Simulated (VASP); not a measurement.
Input:

```
AuCu3
1.0
    3.77750     0.00000     0.00000
    0.00000     3.77750     0.00000
    0.00000     0.00000     3.77750
Cu Au
3 1
Direct
  0.00000   0.50000   0.50000
  0.50000   0.00000   0.50000
  0.50000   0.50000   0.00000
  0.00000   0.00000   0.00000
```

Method: PBE GGA, VASP's PBE PAW potentials (set 64) (plane waves; VASP). Run with 480 eV cut-off, 12×12×12 Γ-centred mesh, first-order Methfessel-Paxton smearing of 0.10 eV, potentials Cu Au.

Unless said otherwise, spin-orbit coupling is left out, though it shifts the bands of the heavy elements here.

Each row applies one change to this cell, which was relaxed at other settings and keeps the small stress of the first row; at a fixed cut-off the stress holds a Pulay part, so it need not integrate to ΔE exactly. Stress is in GPa, positive when the cell is compressed.

```
change                      ΔE (meV/atom)    σxx    σyy    σzz  largest shear component, with its sign (GPa)
--------------------------  -------------  -----  -----  -----  --------------------------------------------
none                                  0.0   0.44   0.44   0.44                                          0.00
isotropic strain of +0.5 %            0.5  -1.62  -1.62  -1.62                                          0.00
isotropic strain of -0.5 %            2.2   2.68   2.68   2.68                                          0.00
isotropic strain of +1.0 %            3.5  -3.51  -3.51  -3.51                                          0.00
isotropic strain of -1.0 %              ?      ?      ?      ?                                             ?
isotropic strain of +1.5 %            8.9  -5.29  -5.29  -5.29                                          0.00
isotropic strain of -1.5 %           15.5   7.76   7.76   7.76                                          0.00
isotropic strain of +2.0 %              ?      ?      ?      ?                                             ?
isotropic strain of -2.0 %           27.0  10.63  10.63  10.63                                          0.00
isotropic strain of +2.5 %           26.3  -8.34  -8.34  -8.34                                          0.00
isotropic strain of -2.5 %           42.0  13.66  13.66  13.66                                          0.00
isotropic strain of +3.0 %           37.9  -9.68  -9.68  -9.68                                          0.00
isotropic strain of -3.0 %           60.7  17.09  17.09  17.09                                          0.00
```

Task: What belongs in the gaps?

Result: 
- isotropic strain of +2.0 %, ΔE (meV/atom): 16.6
- isotropic strain of +2.0 %, σxx: -6.88
- isotropic strain of +2.0 %, σyy: -6.88
- isotropic strain of +2.0 %, σzz: -6.88
- isotropic strain of +2.0 %, largest shear component, with its sign (GPa): 0.00
- isotropic strain of -1.0 %, ΔE (meV/atom): 7.3
- isotropic strain of -1.0 %, σxx: 5.12
- isotropic strain of -1.0 %, σyy: 5.12
- isotropic strain of -1.0 %, σzz: 5.12
- isotropic strain of -1.0 %, largest shear component, with its sign (GPa): 0.00

Failed runs are left out, and for metals the shear rows, which the mesh's noise covers.

The compound is Cu3Au in the L1_2 structure.
